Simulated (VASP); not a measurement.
Calculation: SCAN meta-GGA, VASP's PBE PAW potentials (set 64) (plane waves; VASP).

The input files of a VASP run:

**INCAR**
```
ALGO = Normal
EDIFF = 1E-6
ENCUT = 520
ISIF = 2
ISMEAR = 1
LASPH = T
LCHARG = F
LMIXTAU = T
LREAL = F
LWAVE = F
METAGGA = SCAN
NELM = 100
PREC = Accurate
SIGMA = 0.1
SYSTEM = AlB2
```

File POSCAR:
```
AlB2
1
    1.5351000000    -2.6588710000     0.0000000000
    1.5351000000     2.6588710000     0.0000000000
    0.0000000000     0.0000000000     3.3252000000
Al B
1 2
Direct
  0.0000000000   0.0000000000   0.0000000000
  0.3333330000   0.6666670000   0.5000000000
  0.6666670000   0.3333330000   0.5000000000
```

File KPOINTS:
```
Automatic
0
Gamma
  10 10 8
```

POTCAR, in this order: Al B (PBE.64 set). Program: vasp_std.

Question: Estimate the energy per atom (σ→0), pressure, band gap (on the k-mesh).

Answer: 
The energy per atom (σ→0) is -7.574 eV/atom and the band gap (on the k-mesh) is none (metal, semimetal or under 0.01 eV). The pressure comes out as -12.95 GPa.

OSZICAR:
```
...
DAV:  19    -0.227220590656E+02    0.13344E-03   -0.59004E-05  1224   0.968E-02    0.119E-01
DAV:  20    -0.227224546251E+02   -0.39556E-03   -0.14783E-03  1144   0.505E-01    0.212E-02
DAV:  21    -0.227224778179E+02   -0.23193E-04   -0.23825E-05  1616   0.606E-02    0.436E-03
DAV:  22    -0.227224792848E+02   -0.14669E-05   -0.23292E-07   824   0.696E-03    0.346E-03
DAV:  23    -0.227224833016E+02   -0.40169E-05   -0.24663E-06  1184   0.212E-02    0.210E-03
DAV:  24    -0.227224806200E+02    0.26817E-05   -0.14224E-06  1152   0.207E-02    0.814E-04
DAV:  25    -0.227224815433E+02   -0.92339E-06   -0.16395E-07   616   0.832E-03
   1 F= -.22722482E+02 E0= -.22722406E+02  d E =-.227397E-03
```

The compound is AlB2 in the AlB2 type structure. The cell was not relaxed at this level. The run is one of a series of settings (GGA removed, LMIXTAU = .TRUE., METAGGA = SCAN against the base run), some of them coarse on purpose. The electron count is odd and the run is not spin-polarised, which forces a metal.
